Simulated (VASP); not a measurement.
These are LDA (Ceperley-Alder, Perdew-Zunger), VASP's LDA PAW potentials (set 64) (plane waves; VASP) values and carry that method's errors.

VASP ran on this input.

File KPOINTS:
```
Automatic mesh
0
Gamma
5 5 7
0 0 0
```

**POSCAR**
```
MgF2
1
    4.5323519143     0.0000000000     0.0000000000
    0.0000000000     4.5323519143     0.0000000000
    0.0000000000     0.0000000000     2.9991680484
Mg F
2 4
Direct
  0.0000000000   0.0000000000   0.0000000000
  0.5000000000   0.5000000000   0.5000000000
  0.3027590810   0.3027590810   0.0000000000
  0.8027590810   0.1972409190   0.5000000000
  0.1972409190   0.8027590810   0.5000000000
  0.6972409190   0.6972409190   0.0000000000
```

**INCAR**
```
# general
SYSTEM=MgF2
PREC  =Accurate
ENCUT =620
LREAL =.FALSE.
LASPH =.TRUE.

# electronic loop
EDIFF =1E-6
NELM  =100
ALGO  =Normal

# smearing
ISMEAR=0
SIGMA =0.05

# ions
IBRION=2
NSW   =40
ISIF  =3
EDIFFG=-0.02

# output
LWAVE =.FALSE.
LCHARG=.FALSE.
```

POTCAR, in this order: Mg F (LDA.64 set). Program: vasp_std.

**Question.** What does the run give for the energy per atom (σ→0), volume per atom, band gap (on the k-mesh)?

**Answer.** 
The energy per atom (σ→0) is -5850 meV/atom and the band gap (on the k-mesh) is 7.19 eV. The volume per atom is 10.23 Å^3/atom.

**OSZICAR**
```
...
   1 F= -.35097411E+02 E0= -.35097411E+02  d E =-.350974E+02
       N       E                     dE             d eps       ncg     rms          rms(c)
DAV:   1    -0.351029084651E+02   -0.54971E-02   -0.11591E-01  1040   0.323E+00    0.573E-01
DAV:   2    -0.350979496848E+02    0.49588E-02   -0.21335E-02  1084   0.119E+00    0.853E-02
DAV:   3    -0.350978522469E+02    0.97438E-04   -0.20354E-04  1020   0.125E-01    0.423E-02
DAV:   4    -0.350978052934E+02    0.46953E-04   -0.42113E-05  1108   0.671E-02    0.557E-03
DAV:   5    -0.350978051719E+02    0.12150E-06   -0.30352E-06   772   0.153E-02
   2 F= -.35097805E+02 E0= -.35097805E+02  d E =-.394254E-03
```

The compound is MgF2 in the rutile structure. This run relaxes it. Symmetry was kept, so distortions that lower it aren't found.
